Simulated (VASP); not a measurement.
Computed with G0W0 on PBE orbitals, VASP's PBE PAW potentials (set 64) (plane waves; VASP).

The input files of a VASP run:

KPOINTS:
```
Automatic mesh
0
Gamma
4 4 4
0 0 0
```

### POSCAR
```
GaSb
6.10
  0.0000000000   0.5000000000   0.5000000000
  0.5000000000   0.0000000000   0.5000000000
  0.5000000000   0.5000000000   0.0000000000
Ga Sb
1 1
Cartesian
  0.0000000000   0.0000000000   0.0000000000
  0.2500000000   0.2500000000   0.2500000000
```

INCAR:
```
SYSTEM = GaSb
PREC = Normal
ENCUT = 500
ALGO = EVGW0
LREAL = .FALSE.
LASPH = .TRUE.
ISMEAR = 0
SIGMA = 0.01
GGA = PE
LWAVE = .FALSE.
LCHARG = .FALSE.
NELMGW = 1
NBANDS = 100
NOMEGA = 64
ENCUTGW = 150
NBANDSGW = 22
LSPECTRALGW = .TRUE.
```

POTCAR, in this order: Ga_d_GW Sb_d_GW (PBE.64 set). Program: vasp_std. Read from the step before: WAVECAR, WAVEDER.

Task: What will the output report for the number of irreducible k-points (NKPTS), largest plane-wave count, number of space-group operations, FFT grid (NGX, NGY, NGZ)?

Result: 
```yaml
number of irreducible k-points (NKPTS): 8
largest_plane_wave_count: 1459
number_of_space_group_operations: 24
FFT grid (NGX, NGY, NGZ): 24 × 24 × 24
```

The compound is GaSb in the zinc blende structure. The cell was not relaxed at this level. The k-mesh is coarse (spacing up to 0.45 per Å, 2π included), so the quasiparticle energies of this run may not be converged in it; the setup counts above are exact.
